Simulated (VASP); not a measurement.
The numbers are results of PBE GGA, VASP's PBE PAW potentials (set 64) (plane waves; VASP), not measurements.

The input files of a VASP run:

### INCAR
```
SYSTEM = RbGdSe2
PREC = Accurate; ENCUT = 400; LREAL = F
LASPH = T; ICHARG = 11
EDIFF = 1E-6; NELM = 100; ALGO = Normal
LMAXMIX = 6
ISMEAR = 0; SIGMA = 0.05
GGA = PE
LWAVE = F; LCHARG = F
```

**POSCAR**
```
RbGdSe2
1
    2.1398906693     1.2354666003     7.9888338976
   -2.1398906693     1.2354666003     7.9888338976
   -0.0000000000    -2.4709332006     7.9888338976
Rb Gd Se
1 1 2
Direct
  1.0000000000   0.0000000000   0.0000000000
  0.5000000000   0.5000000000   0.5000000000
  0.7676226251   0.7676226251   0.7676226251
  0.2323773749   0.2323773749   0.2323773749
```

### KPOINTS
```
k-points along high-symmetry lines
12
Line-mode
Reciprocal
  0.000000   0.000000   0.000000 ! GAMMA
  0.500000   0.500000   0.500000 ! T

  0.500000   0.500000   0.500000 ! T
  0.817260   0.182740   0.500000 ! H_2

  0.500000  -0.182740   0.182740 ! H_0
  0.500000   0.000000   0.000000 ! L

  0.500000   0.000000   0.000000 ! L
  0.000000   0.000000   0.000000 ! GAMMA

  0.000000   0.000000   0.000000 ! GAMMA
  0.341370  -0.341370   0.000000 ! S_0

  0.658630   0.000000   0.341370 ! S_2
  0.500000   0.000000   0.500000 ! F

  0.500000   0.000000   0.500000 ! F
  0.000000   0.000000   0.000000 ! GAMMA
```

POTCAR, in this order: Rb_sv Gd_3 Se (PBE.64 set). Program: vasp_std. Read from the step before: CHGCAR.

The resulting files:

**OSZICAR**
```
       N       E                     dE             d eps       ncg     rms          rms(c)
DAV:   1     0.142283782511E+03    0.14228E+03   -0.11696E+04  3192   0.112E+03
DAV:   2    -0.713266723886E+01   -0.14942E+03   -0.14425E+03  3966   0.249E+02
DAV:   3    -0.183074839165E+02   -0.11175E+02   -0.10898E+02  4588   0.570E+01
DAV:   4    -0.185742045211E+02   -0.26672E+00   -0.26609E+00  4462   0.827E+00
DAV:   5    -0.185809036490E+02   -0.66991E-02   -0.66962E-02  4563   0.108E+00
DAV:   6    -0.185810318417E+02   -0.12819E-03   -0.12819E-03  4547   0.128E-01
DAV:   7    -0.185810334091E+02   -0.15674E-05   -0.15674E-05  4438   0.133E-02
DAV:   8    -0.185810334219E+02   -0.12745E-07   -0.12739E-07  3248   0.162E-03
   1 F= -.18581033E+02 E0= -.18581033E+02  d E =-.827701E-12
```

**OUTCAR**
```
 val. band max:        1.4021123294   @ k =   0.0000   0.0000   0.0000

 cond. band min:       3.3223992578   @ k =   0.5000   0.0000   0.5000



 k-point     1 :       0.0000    0.0000    0.0000
  band No.  band energies     occupation
      1     -24.7844      2.00000
      2     -19.9311      2.00000
      3     -19.7968      2.00000
      4     -19.7968      2.00000
      5     -10.2402      2.00000
      6      -9.9438      2.00000
      7      -8.7984      2.00000
      8      -8.7984      2.00000
      9      -8.4722      2.00000
     10      -1.4948      2.00000
     11      -0.1991      2.00000
     12      -0.1991      2.00000
     13       1.0968      2.00000
     14       1.4021      2.00000
     15       1.4021      2.00000
     16       4.2143      0.00000
     17       4.3858      0.00000
     18       4.3858      0.00000
     19       4.5088      0.00000

 k-point     2 :       0.0455    0.0455    0.0455
  band No.  band energies     occupation
      1     -24.7844      2.00000
      2     -19.9311      2.00000
      3     -19.7968      2.00000
      4     -19.7968      2.00000
      5     -10.2472      2.00000
      6      -9.9345      2.00000
      7      -8.7984      2.00000
      8      -8.7984      2.00000
      9      -8.4750      2.00000
     10      -1.4886      2.00000
     11      -0.1983      2.00000
     12      -0.1983      2.00000
     13       1.0794      2.00000
     14       1.4000      2.00000
     15       1.4000      2.00000
     16       4.2376      0.00000
     17       4.3866      0.00000
     18       4.3866      0.00000
     19       4.5092      0.00000

 k-point     3 :       0.0909    0.0909    0.0909
  band No.  band energies     occupation
      1     -24.7844      2.00000
      2     -19.9310      2.00000
      3     -19.7968      2.00000
      4     -19.7968      2.00000
      5     -10.2657      2.00000
      6      -9.9093      2.00000
      7      -8.7984      2.00000
      8      -8.7984      2.00000
...
```

The 4f electrons are frozen in the core of the lanthanide potential, so 4f levels, which can set the real gap, and their magnetism are missing. The density is held fixed in this step, so its total energy and stress have no physical meaning.

The structure comes from a computed database's RbGdSe2 entry (R-3m); how it stands against other phases isn't given here. It was relaxed first.
